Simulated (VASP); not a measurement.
A cell of TiN (rock salt) near equilibrium:

```
TiN
1.0
    0.00000     2.12439     2.12439
    2.12439     0.00000     2.12439
    2.12439     2.12439     0.00000
Ti N
1 1
Cartesian
  0.00000   0.00000   0.00000
  2.12439   2.12439   2.12439
```

Computed with PBE GGA, VASP's PBE PAW potentials (set 64) (plane waves; VASP 6.6.1).

| run | ΔE (meV/atom) | σxx | σyy | σzz | largest shear component, with its sign (GPa) | largest force (eV/Å) |
|---|---|---|---|---|---|---|
| as it is | 0.0 | -0.03 | -0.03 | -0.03 | 0.00 | 0.000 |
| after one change | 56.1 | -10.01 | -21.45 | -21.45 | 0.00 | 0.000 |
Stress is in GPa, positive when the cell is compressed.

Task: Name the change that produced these shifts.
A. biaxial strain of -2.0 % in the xz plane
B. atom 1 (Ti) moved by 0.075 Å along y
C. biaxial strain of +4.0 % in the yz plane
D. biaxial strain of +1.0 % in the yz plane

Result: C, biaxial strain of +4.0 % in the yz plane

The compound is TiN in the rock salt structure. The electron count is odd and the run is not spin-polarised, which forces a metal.
